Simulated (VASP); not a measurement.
Take MnO$_{2}$ (rutile), with the two Mn moments of the cell antiparallel (a collinear stand-in for the real helical order), without spin-orbit terms, in VASP with PAW potentials, and its band gap. mBJ is a potential without an energy functional, so only the levels count.

**Question.** One run gives 0.33 eV. Which level is it?
A) LDA (own cell)
B) r2SCAN (own cell)
C) PBEsol (own cell)
D) mBJ (TB09) (PBE cell)

**Answer.** B, r2SCAN (own cell).  The others give 0 (metallic) (LDA (own cell)), 0 (metallic) (PBEsol (own cell)), 1.38 (mBJ (TB09) (PBE cell)).

Only levels that ran to the end are used. Left out are those held back, those with too coarse a band path, GW runs whose mesh misses a band edge, hybrids' fits of cells that aren't cubic and levels without matching references; a question may draw on a part of the rest.

The compound is MnO2 in the rutile structure.
